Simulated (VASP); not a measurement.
Data:

```
HgSe
1.0
    0.00000     3.12685     3.12685
    3.12685     0.00000     3.12685
    3.12685     3.12685     0.00000
Hg Se
1 1
Direct
  0.00000   0.00000   0.00000
  0.25000   0.25000   0.25000
```

These are r2SCAN meta-GGA, VASP's PBE PAW potentials (set 64) (plane waves; VASP) values and carry that method's errors. Numerical set-up: 520 eV cut-off, 10×10×10 Γ-centred mesh, first-order Methfessel-Paxton smearing of 0.10 eV, potentials Hg Se.

Q: Give the stress tensor in GPa (positive for a compressed cell).

A: 
```
-1.39   0.00   0.00
 0.00  -1.39   0.00
 0.00   0.00  -1.39
```
The pressure is its mean diagonal, -1.39 GPa.

The compound is HgSe in the zinc blende structure. This cell is one point of a volume scan, at 1.03 of the reference volume.
